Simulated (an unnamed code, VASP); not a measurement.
## Cross-check of SnTeS between VASP and the unnamed code

Aim: how closely do two programs agree when they are given the same cell, functional and k mesh? Of the first pair: The structure shown is the start of the unnamed-code relaxation below; VASP solves that cell, so the two are compared at the walk's first step.

Main program and level: unnamed code; plane waves, with VASP 6.6.1 beside it; LDA.

### 1. The starting structure

The cell holds 3 atoms: 1 Sn, 1 S and 1 Te. Cell: a = 3.800 Å, b = 3.800 Å, c = 30.000 Å, α = 90.0°, β = 90.0°, γ = 120.0°. Vacuum lies along c. The height across the vacuum is the one that the program set for its solve, not the one typed.

### 2. The unnamed code: relaxation, LDA

The unnamed code runs on its default PAW (the set named soft_2) files.

The two programs are compared at the cell with which this relaxation starts, whose forces are those of its first step.

input.yaml reads:

```yaml
crystal:
  lattice:
    - [3.8, 0.0, 0.0]
    - [-1.9, 3.2909, 0.0]
    - [0.0, 0.0, 20.0]
  atoms:
    - { symbol: Sn, position: [0.0, 0.0, 0.5] }
    - { symbol: S, position: [0.333333, 0.666667, 0.575] }
    - { symbol: Te, position: [0.666667, 0.333333, 0.42] }
  periodic: [true, true, false]
kpoints:
  mp_grid: { grid: [6, 6, 1] }
hamiltonian:
  xc: lda
scf:
  occupations: { method: gaussian, width: 0.1 }
output:
  forces: true
  stress: true
  eigenvalues: true
relax:
  adjacent_minimum: "off"
  f_tol: 0.05
  max_steps: 80
  cell: { stress_2d_tol: 0.02 }
```

On the command line:

```
$ dft run input.yaml --threads 8 --pin off --max-ram 14336MiB --backend cpu --events-out ev --progress --plain --runs-dir out
```

Numbers of over 12 decimals in the logs are rounded to 6 here.

Log:

```text
Warning: crystal.periodic: the lattice vector that does not repeat stood 0.000° off the slab's normal, 20.000 Å along it as the deck builds it. The run solves the slab on a vector along the normal, 30.000 Å long, with every atom where it was (on the deck's vector they left 16.90 Å outside them, and the widest stretch free of ions among them is 1.60 Å). A fractional position that the run reports is one of the run's ce [...]
Warning: the atoms were moved onto the symmetric positions of the space group found under crystal.symmetry.tolerance 1.0e-5 (fractional; no operation is sought that the atoms, as they stand in a round, miss by more than twice it, and no atom is moved by as much as it), and the run uses the moved positions. Before a round's move an operation carried an atom to 3.80e-6 Å from where it should land, the largest such dist [...]
The last accepted step is kept in <dir> (removed where the run ends without a failure and the disk answers)
[...]
SCF iter   6: F=-13576.566269 eV  HF=-13576.566269 eV  |F-HF|=1.68e-7  |Δ(HF+E_count)|=   5.77e-7  Δρ=4.38e-6  dr2=1.04e-7  ethr=8.33e-10  ⟨swp⟩=11.7  Hψ=931  notcnv=0
SCF 4 converged in 6 iterations: F = -13576.566269 eV  dr2 = 1.04e-7
relax step   4: F+E_penalty+E_count = -13576.56626894 eV  Δ(F+E_penalty+E_count) = -1.249e-2 eV  max|allowed force component| = 1.560e-1 eV/Å  Δτ_max = 0.0464 Å  P = -0.062 N/m  Ω = 374.418 Å³  energy of the carried Pulay correction = +4.497e-5 eV  fix = [c, alpha, beta]  reactions: c -0.000 N/m  (6 SCF iters, dr2 threshold 3.00e-7 eV, accepted)
[...]
relax step   5: F+E_penalty+E_count = -13576.56717297 eV  Δ(F+E_penalty+E_count) = -9.040e-4 eV  max|allowed force component| = 3.273e-2 eV/Å  Δτ_max = 0.0084 Å  P = -0.026 N/m  Ω = 374.527 Å³  energy of the carried Pulay correction = +3.842e-5 eV  fix = [c, alpha, beta]  reactions: c -0.000 N/m  (5 SCF iters, dr2 threshold 3.00e-7 eV, accepted)
[...]
relax step   6: F+E_penalty+E_count = -13576.56721159 eV  Δ(F+E_penalty+E_count) = -3.862e-5 eV  max|allowed force component| = 2.718e-3 eV/Å  Δτ_max = 0.0016 Å  P = -0.015 N/m  Ω = 374.523 Å³  energy of the carried Pulay correction = +3.862e-5 eV  fix = [c, alpha, beta]  reactions: c -0.000 N/m  (6 SCF iters, dr2 threshold 9.62e-10 eV, accepted)
[...]
relax step   7: F+E_penalty+E_count = -13576.56717466 eV  Δ(F+E_penalty+E_count) = +3.693e-5 eV  max|allowed force component| = 2.732e-3 eV/Å  Δτ_max = 0.0000 Å  P = -0.017 N/m  Ω = 374.523 Å³  fix = [c, alpha, beta]  reactions: c -0.000 N/m  stress off target by 1.67e-2 N/m on what of the cell is left free  SCF on the basis re-selected at this cell (its energy is not comparable with the rows above)  (6 SCF iters)
basis re-selected at this cell: Δ(F+E_penalty+E_count) = +3.693e-5 eV, ΔP = -0.002 N/m vs the last step (what re-selecting the basis moved, of the pressure what is left beyond the Pulay correction that the steps carried, after the strain that the cell walked since its last selection, with what the two solves' SCF thresholds leave and, on support functions, any second-order correction that the steps lacked; it is no m [...]
SCF converged after 6 iterations
Free energy (F): -13576.567175 eV
Harris-Foulkes:  -13576.567175 eV  (|F-HF|=5.46e-11)
Internal energy: -13576.561110 eV  (E = F + TS)
E sigma→0 (E₀):  -13576.564142 eV
Entropy (-TS):   -0.006064 eV (-2.021 meV/atom)
Fermi energy:    -5.240938 eV
--- Per-component energies (eV) ---
  E_band       = -862.179376
  E_kinetic    = 477.449925
  E_local      = -58185.288937  (includes V_loc(G=0)·N_el)
  E_nonlocal   = -301.715556
  E_hartree    = 29093.138972
  E_xc         = -597.780810
  E_vxc        = -289.803336  (∫ρ·V_xc dr)
  E_paw        = -9077.519231  (= ΣΔE_a)
  E_vpaw       = -749.099201  (= ΣTr[D̂ρ^β])
  E_aug_tail   = -0.000186  (compensation charges beyond the density's cutoff)
  E_ewald      = 25013.897956
  E_core_change = 1.256757  (= ΣΔE_core)
  E_smearing   = -0.006064  (= −TS)
  E_closure    = 0.000000  (closes the sum)
  Σ components = -13576.567175   (vs F -13576.567175, Δ=0.00e0)
--- Forces (eV/Å), atoms counted from 1 ---
  atom   1  Sn    -0.00000000    -0.00000000     0.00132622
  atom   2  S     -0.00000000    -0.00000000     0.00160393
  atom   3  Te     0.00000000     0.00000000    -0.00263303
  max |Σ_I F_I| component: 2.97e-4 eV/Å
--- 2D stress c σ (N/m, compression-positive) ---
       -0.016699       0.000000       0.000000
        0.000000      -0.016699      -0.000000
        0.000000      -0.000000      -0.000000
  P = ½ c Tr σ = -0.0167 N/m
--- Band table (eV; the first three rows and the last of 7) ---
  k-point 0: bands = ["-41.7190", "-41.7190", "-41.7075", "-41.7075", "-41.7047", "-27.1050", "-27.1050", "-27.0659", "-27.0504", "-27.0504", "-19.3761", "-17.3725", "-11.6871", "-7.4680", "-7.2360", "-7.2360", "-4.9839", "-4.9839", "-4.7868", "-2.3057", "-1.6220", "-1.6220"]
  k-point 1: bands = ["-41.7191", "-41.7171", "-41.7082", "-41.7075", "-41.7036", "-27.1164", "-27.0953", "-27.0602", "-27.0541", "-27.0486", "-19.1028", "-17.1165", "-11.7317", "-8.5788", "-7.6293", "-7.3516", "-6.7771", "-5.3088", "-4.0623", "-2.3369", "-1.0711", "-1.0279"]
  k-point 2: bands = ["-41.7195", "-41.7138", "-41.7095", "-41.7071", "-41.7011", "-27.1423", "-27.0833", "-27.0705", "-27.0373", "-27.0369", "-18.4070", "-16.5088", "-12.4474", "-9.9491", "-8.4708", "-8.2660", "-6.9529", "-5.8093", "-5.0342", "-2.1002", "-1.0932", "-0.5910"]
  k-point 6: bands = ["-41.7158", "-41.7148", "-41.7087", "-41.7083", "-41.6999", "-27.1267", "-27.1108", "-27.0501", "-27.0490", "-27.0313", "-17.7007", "-15.8145", "-13.3965", "-10.0713", "-9.5929", "-9.5239", "-7.2824", "-6.7806", "-4.7014", "-1.5353", "-0.9353", "-0.2297"]
--- Relaxed structure (6 steps of the walk, 6 accepted, 1 SCFs on fresh bases) ---
  F+E_penalty+E_count = -13576.56717466 eV   max|allowed force component| = 2.732e-3 eV/Å   (the final SCF, on the basis selected at the relaxed cell)
  cell:  # Å, volume = 374.5234 Å³
    - [3.796764, 0, 0]
    - [-1.898382, 3.288094, 0]
    - [0, 0, 30.0]
  atoms:
    - { symbol: Sn, position: [4.1651439914100485e-18, 0, 0.337449] }
    - { symbol: S, position: [0.333333, 0.666667, 0.384295] }
    - { symbol: Te, position: [0.666667, 0.333333, 0.274923] }
```

It took 7 s on 8 threads of Arm Neoverse V2, shared host.

Reading the cycles: dr2 is the Hartree energy of the density residual (eV), the measure of convergence; HF is the Harris–Foulkes estimate of the energy, which meets the free energy F at convergence.

### 3. VASP: single point, LDA, start cell, pair 1

The same cell, functional (in two slightly different forms), mesh and smearing now go to VASP, with its own data sets.

Lines of VASP's logs that name or quote its potential files are left out.

INCAR reads:

```
SYSTEM = SnTeS
PREC = Accurate
ENCUT = 400
EDIFF = 1E-06
NELM = 120
ISMEAR = 0
SIGMA = 0.1
LREAL = .FALSE.
ALGO = Normal
GGA = CA
NBANDS = 19
LORBIT = 11
LWAVE = .FALSE.
LCHARG = .FALSE.
ISIF = 2
LDIPOL = .TRUE.
IDIPOL = 3
DIPOL = 0.5 0.5 0.332
LVHAR = .TRUE.
LASPH = .TRUE.
GGA_COMPAT = .FALSE.
NELMDL = -8
KPAR = 2
```

POSCAR reads:

```
SnTeS
1.0
    3.8000020000      0.0000000000      0.0000000000
   -1.9000010000      3.2908980000      0.0000000000
    0.0000000000      0.0000000000     30.0000000000
Sn S Te
1 1 1
Direct
    0.0000000000      0.0000000000      0.3333333333
    0.3333333333      0.6666666667      0.3833333333
    0.6666666667      0.3333333333      0.2800000000
```

KPOINTS reads:

```
Automatic mesh
0
Gamma
6 6 1
0 0 0
```

PAW data sets: Sn_d, S and Te (LDA family, release 64).

On the command line:

```
$ mpirun -np 2 vasp_std
```

Log:

```text
[banner, memory and clock lines left out]
running    2 mpi-ranks, on    1 nodes
 distrk:  each k-point on    1 cores,    2 groups
 distr:  one band on    1 cores,    1 groups

 POSCAR found type information on POSCAR SnS Te
 POSCAR found :  3 types and       3 ions
 LDA part: xc-table for (Slater(with rela. corr.)+CA(PZ))
 , standard interpolation
 POSCAR, INCAR and KPOINTS ok, starting setup
 FFT: planning ... GRIDC
 FFT: planning ... GRID_SOFT
 FFT: planning ... GRID
 WAVECAR not read
 entering main loop
       N       E                     dE             d eps       ncg     rms          rms(c)
DAV:   1     0.163873254230E+03    0.16387E+03   -0.93599E+03   322   0.835E+02
DAV:   2     0.553828241910E+01   -0.15833E+03   -0.15497E+03   350   0.212E+02
DAV:   3    -0.127458811791E+02   -0.18284E+02   -0.18173E+02   337   0.844E+01
DAV:   4    -0.134152121883E+02   -0.66933E+00   -0.66758E+00   395   0.185E+01
DAV:   5    -0.134226601673E+02   -0.74480E-02   -0.74473E-02   392   0.193E+00
DAV:   6    -0.134227680309E+02   -0.10786E-03   -0.10786E-03   409   0.202E-01
DAV:   7    -0.134227713709E+02   -0.33401E-05   -0.33399E-05   398   0.320E-02
DAV:   8    -0.134227714402E+02   -0.69253E-07   -0.69086E-07   353   0.449E-03    0.885E+00
DAV:   9    -0.129933016384E+02    0.42947E+00   -0.20419E+00   358   0.928E+00    0.556E+00
DAV:  10    -0.129695134923E+02    0.23788E-01   -0.66092E-01   314   0.451E+00    0.194E+00
DAV:  11    -0.129596039376E+02    0.99096E-02   -0.12866E-01   318   0.195E+00    0.589E-01
DAV:  12    -0.129568910950E+02    0.27128E-02   -0.89444E-03   388   0.745E-01    0.397E-01
DAV:  13    -0.129565036273E+02    0.38747E-03   -0.55941E-03   333   0.410E-01    0.184E-01
DAV:  14    -0.129564915142E+02    0.12113E-04   -0.12586E-03   350   0.239E-01    0.131E-01
[...]
DAV:  19    -0.129567543675E+02   -0.53140E-04   -0.50621E-06   247   0.867E-03    0.407E-03
DAV:  20    -0.129567909376E+02   -0.36570E-04   -0.46555E-06   249   0.671E-03    0.736E-03
DAV:  21    -0.129568009497E+02   -0.10012E-04   -0.38609E-07   285   0.286E-03    0.424E-03
DAV:  22    -0.129568085821E+02   -0.76324E-05   -0.24075E-07   257   0.188E-03    0.216E-03
DAV:  23    -0.129568139361E+02   -0.53540E-05   -0.21066E-07   282   0.218E-03    0.644E-04
DAV:  24    -0.129568164212E+02   -0.24852E-05   -0.42090E-08   280   0.927E-04    0.990E-04
DAV:  25    -0.129568177903E+02   -0.13691E-05   -0.17136E-08   263   0.577E-04    0.621E-04
DAV:  26    -0.129568185854E+02   -0.79512E-06   -0.10179E-08   259   0.454E-04
   1 F= -.12956819E+02 E0= -.12955945E+02  d E =-.174629E-02
```

Parts of OUTCAR (step 3):

```text
ion  position               nearest neighbor table
   1  0.000  0.000  0.333-   2 2.66   2 2.66   2 2.66   3 2.72   3 2.72   3 2.72
   2  0.333  0.667  0.383-   1 2.66   1 2.66   1 2.66
   3  0.667  0.333  0.280-   1 2.72   1 2.72   1 2.72

  LATTYP: Found a hexagonal cell.
 ALAT       =     3.8000020000
 C/A-ratio  =     7.8947326870

 Subroutine GETGRP returns: Found  6 space group operations
 (whereof  6 operations were pure point group operations)

The static configuration has the point symmetry C_3v.

 Found      7 irreducible k-points:

   k-points           NKPTS =      7   k-points in BZ     NKDIM =      7   number of bands    NBANDS=     19

   dimension x,y,z NGX =    28 NGY =   28 NGZ =  196
   dimension x,y,z NGXF=    56 NGYF=   56 NGZF=  392

   ENCUT  =  400.0 eV  29.40 Ry    5.42 a.u.   6.20  6.20 48.92*2*pi/ulx,y,z

   NELECT =      26.0000    total number of electrons

 k-points in reciprocal lattice and weights: Automatic mesh
   0.00000000  0.00000000  0.00000000       0.028
   0.16666667  0.00000000  0.00000000       0.167
   0.33333333  0.00000000  0.00000000       0.167
   0.50000000  0.00000000  0.00000000       0.083
   0.16666667  0.16666667  0.00000000       0.167
   0.33333333  0.16666667  0.00000000       0.333
   0.33333333  0.33333333  0.00000000       0.056

 dipolmoment           0.000000      0.000000      0.080975 electrons x Angstroem

 average (electrostatic) potential at core
       1-110.1759       2 -94.6953       3 -98.0526

 E-fermi :  -3.2742

 k-point     1 :       0.0000    0.0000    0.0000
  band No.  band energies     occupation
    ...
      9      -4.8704      2.00000
     10      -4.4748      2.00000
     11      -4.4748      2.00000
     12      -3.3900      1.89856
     13      -3.3900      1.89856
     14      -1.9629      0.00000
     15      -0.3470      0.00000
     16       0.6017      0.00000
     17       0.6017      0.00000
     18       1.3485      0.00000
    ...

 k-point     2 :       0.1667    0.0000    0.0000
  band No.  band energies     occupation
    ...
      9      -6.1326      2.00000
     10      -5.0667      2.00000
     11      -4.9642      2.00000
     12      -4.6793      2.00000
     13      -3.5156      1.99936
     14      -1.4281      0.00000
     15       0.0305      0.00000
     16       1.2978      0.00000
     17       1.3552      0.00000
     18       1.9685      0.00000
    ...

 k-point     3 :       0.3333    0.0000    0.0000
  band No.  band energies     occupation
    ...
      9      -7.7944      2.00000
     10      -6.0911      2.00000
     11      -5.8907      2.00000
     12      -4.4355      2.00000
     13      -3.8297      2.00000
     14      -2.5442      0.00000
     15       0.3761      0.00000
     16       1.1379      0.00000
     17       1.9781      0.00000
     18       2.4704      0.00000
    ...

  Total        2.3654349      2.3654345      2.7303042      0.0000000      0.0000000     -0.0000000
  in kB       10.1018772     10.1018756     11.6600960      0.0000000      0.0000000     -0.0000000
  external PRESSURE =      10.6212829 kB  Pullay stress =       0.0000000 kB

  energy-cutoff  :      400.00
  volume of cell :      375.16
      direct lattice vectors                 reciprocal lattice vectors
     3.800002000  0.000000000  0.000000000     0.263157756  0.151934214  0.000000000
    -1.900001000  3.290898000  0.000000000     0.000000000  0.303868427  0.000000000
     0.000000000  0.000000000 30.000000000     0.000000000  0.000000000  0.033333333

 POSITION                                       TOTAL-FORCE (eV/Angst)
 -----------------------------------------------------------------------------------
      0.00000      0.00000     10.00000        -0.000000     -0.000000      2.627210
     -0.00000      2.19393     11.50000         0.000000      0.000000     -0.468164
      1.90000      1.09697      8.40000        -0.000000      0.000000     -2.159046
 -----------------------------------------------------------------------------------
    total drift:                                0.000000      0.000002      0.002280

  FREE ENERGIE OF THE ION-ELECTRON SYSTEM (eV)
  ---------------------------------------------------
  free  energy   TOTEN  =       -12.9568185854 eV

  energy  without entropy=      -12.9550722988  energy(sigma->0) =      -12.95594544

 vacuum level on the upper side and lower side of the slab         3.028         1.857

 total charge
# of ion       s       p       d       tot
------------------------------------------
    1        1.074   1.138  10.126  12.338
    2        1.367   2.279   0.000   3.646
    3        1.397   2.084   0.044   3.525
--------------------------------------------------
tot          3.838   5.501  10.170  19.509

[... 3 further parts left out ...]
```

The run ends at a pressure of 1.06 GPa, with forces up to 2.6 eV/Å.

### 4. Side by side

Known differences besides the potentials themselves: the two LDA forms differ slightly; the unnamed code cuts the interaction across the vacuum, VASP repeats the sheet with a dipole correction (LDIPOL); the data sets hold 36 valence electrons in the unnamed code (on its default PAW (the set named soft_2) files) and 26 in VASP; VASP's log shows a relativistic correction to its local exchange, the unnamed code's none; the unnamed code takes its cutoff from its data sets, VASP runs at 400 eV. Total energies have different zeros and are not compared.

Forces (eV/Å; atoms numbered as in POSCAR):

```tsv
atom	unnamed code x, y, z	VASP x, y, z
Sn1	0.000, 0.000, 2.570	0.000, 0.000, 2.627
S2	0.000, 0.000, -0.471	0.000, 0.000, -0.468
Te3	0.000, 0.000, -2.100	0.000, 0.000, -2.159
```

The forces differ by 27 meV/Å r.m.s., which is 2.4 % of the r.m.s. force of 1.144 eV/Å (both taken over all components). Where the cell holds vacuum, a pressure given here is an average over it and none of the material.

### 5. The unnamed code: relaxation, LDA

This run makes the geometry at which the two programs are then compared.

The structure compared here is the end of the unnamed-code relaxation.

This is the run of step 2 again, met here at its other cell.

### 6. VASP: single point, LDA, relaxed cell, pair 2

The same cell, functional (in two slightly different forms), mesh and smearing now go to VASP, with its own data sets.

INCAR is that of step 3.

POSCAR reads:

```
SnTeS
1.0
    3.7967636539      0.0000000000      0.0000000000
   -1.8983818269      3.2880937764      0.0000000000
    0.0000000000      0.0000000000     30.0000000000
Sn S Te
1 1 1
Direct
    0.0000000000      0.0000000000      0.3374487422
    0.3333333333      0.6666666667      0.3842953540
    0.6666666667      0.3333333333      0.2749225705
```

KPOINTS is that of step 3.

On the command line:

```
$ mpirun -np 2 vasp_std
```

Log:

```text
[... set-up lines as in an earlier step ...]
 entering main loop
       N       E                     dE             d eps       ncg     rms          rms(c)
DAV:   1     0.164092117507E+03    0.16409E+03   -0.94497E+03   322   0.843E+02
DAV:   2     0.515250635703E+01   -0.15894E+03   -0.15609E+03   356   0.212E+02
DAV:   3    -0.130786868661E+02   -0.18231E+02   -0.18146E+02   345   0.834E+01
DAV:   4    -0.136111135361E+02   -0.53243E+00   -0.53181E+00   387   0.172E+01
[...]
DAV:  25    -0.132797292041E+02   -0.20257E-05   -0.30837E-08   264   0.732E-04    0.152E-03
DAV:  26    -0.132797309151E+02   -0.17110E-05   -0.42864E-08   268   0.689E-04    0.125E-03
DAV:  27    -0.132797315471E+02   -0.63195E-06   -0.12573E-08   251   0.636E-04
   1 F= -.13279732E+02 E0= -.13276732E+02  d E =-.599988E-02
```

Parts of OUTCAR (step 6):

```text
  Total        0.0159460      0.0159460      0.0481550      0.0000000      0.0000000      0.0000000
  in kB        0.0682156      0.0682156      0.2060026      0.0000000      0.0000000      0.0000000
  external PRESSURE =       0.1141446 kB  Pullay stress =       0.0000000 kB

 POSITION                                       TOTAL-FORCE (eV/Angst)
 -----------------------------------------------------------------------------------
      0.00000      0.00000     10.12346        -0.000000     -0.000000      0.018911
     -0.00000      2.19206     11.52886        -0.000000      0.000000      0.010833
      1.89838      1.09603      8.24768         0.000000      0.000000     -0.029744
 -----------------------------------------------------------------------------------
    total drift:                               -0.000000     -0.000000     -0.002426

  FREE ENERGIE OF THE ION-ELECTRON SYSTEM (eV)
  ---------------------------------------------------
  free  energy   TOTEN  =       -13.2797315471 eV

  energy  without entropy=      -13.2737316695  energy(sigma->0) =      -13.27673161

[... 1 part as in an earlier step ...]

[... 2 further parts left out ...]
[key lines of the parts left out:]
E-fermi :  -2.8089
```

The run ends at a pressure of 0.01 GPa, with forces up to 0.030 eV/Å.

### 7. Differences

What differs besides the data sets and the points named for the pairs above, as far as they apply: the data sets hold 36 valence electrons in the unnamed code (on its default PAW (the set named soft_2) files) and 26 in VASP. Total energies have different zeros and are not compared.

The largest component of a force difference here is 27 meV/Å. Where the cell holds vacuum, a pressure given here is an average over it and none of the material.

(Continued in part 2 of 2.)

[Lines on the potential files, build, host, timing and source positions are cut from VASP's logs without a mark.]

[Logs are printed without paths, hosts, clocks, repeated set-up lines and the standing remarks that a program may print on its own settings, such as how far it seeks lower states.]

[Hosts, paths, dates, database ids (printed as entryN), source tags and the programs' standing remarks are cut or masked in the printed files.]

[VASP runs that did not converge can be left out without a line of their own.]
